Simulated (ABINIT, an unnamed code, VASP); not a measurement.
ZnF2 (P4_2/mnm, 6 atoms in the cell) computed with different codes at matched settings

Self-consistent single point.

```xyz
6
Lattice="4.7000 0.0000 0.0000 0.0000 4.7000 0.0000 0.0000 0.0000 3.1300" Properties=species:S:1:pos:R:3 pbc="T T T"
Zn     0.0000     0.0000     0.0000
Zn     2.3500     2.3500     1.5650
F      1.4241     1.4241     0.0000
F      3.7741     0.9259     1.5650
F      0.9259     3.7741     1.5650
F      3.2759     3.2759     0.0000
```

All programs got the same cell, k-point mesh and kind of occupations (in the unnamed code's words: kpoints.mp_grid.grid = 5 5 7; scf.occupations.method = fermi_dirac; scf.occupations.width = 0.01 eV); potentials, basis and cutoffs are each program's usual ones.

```json
[
 {"code": "unnamed code", "model": "PBE, default PAW files", "pressure (GPa)": "5.53", "largest force (eV/Å)": "0.020", "gap on the mesh (eV)": "3.576", "cutoff": "420 eV"},
 {"code": "VASP", "model": "PBE, VASP's PBE PAW potentials (set 64)", "pressure (GPa)": "-3.60", "largest force (eV/Å)": "0.043", "gap on the mesh (eV)": "3.509", "cutoff": "400 eV"},
 {"code": "ABINIT", "model": "PBE, PAW (JTH v2.0 PBE PAW)", "pressure (GPa)": "5.23", "largest force (eV/Å)": "0.015", "gap on the mesh (eV)": "3.542", "cutoff": "30 Ha"}
]
```

Gaps are read on the mesh.

The spread over the programs that give each value: pressure within 9.13 GPa; largest force within 0.028 eV/Å; gap on the mesh within 0.067 eV.

The starting cell has typed, rounded lattice constants, without a prior relaxation at this level. On the unnamed code's run: In the base run, with a pressure of about 6 GPa the cell is away from its equilibrium volume at this level.

### Question
Why do the programs differ, and what cannot be compared?

### Answer
Differences of this kind can come from the potentials, where these differ, and from what each basis and cutoff leave unconverged. The zero of total energies and Fermi levels follows the potentials and each program's conventions, so they are not compared here. The unnamed code's pressure is given at a fixed set of plane waves, as the other plane-wave codes print theirs; with its correction for the finite basis it is 6.38 GPa (the shift of 0.85 GPa shows how far the cutoff is from converged). In the pressure, VASP (by 8.84) lies more than 1 GPa from the median of the plane-wave programs.

VASP's run is marked for a possible Pulay error in its stress at this cutoff; no cutoff test was made.

Left out of this page: Quantum ESPRESSO, GPAW, CP2K, Elk and SIESTA (not drawn, or without a comparable value); FLEUR (with a known weakness of the program).

The unnamed code is an electronic-structure program.

Keys are those of the unnamed code.
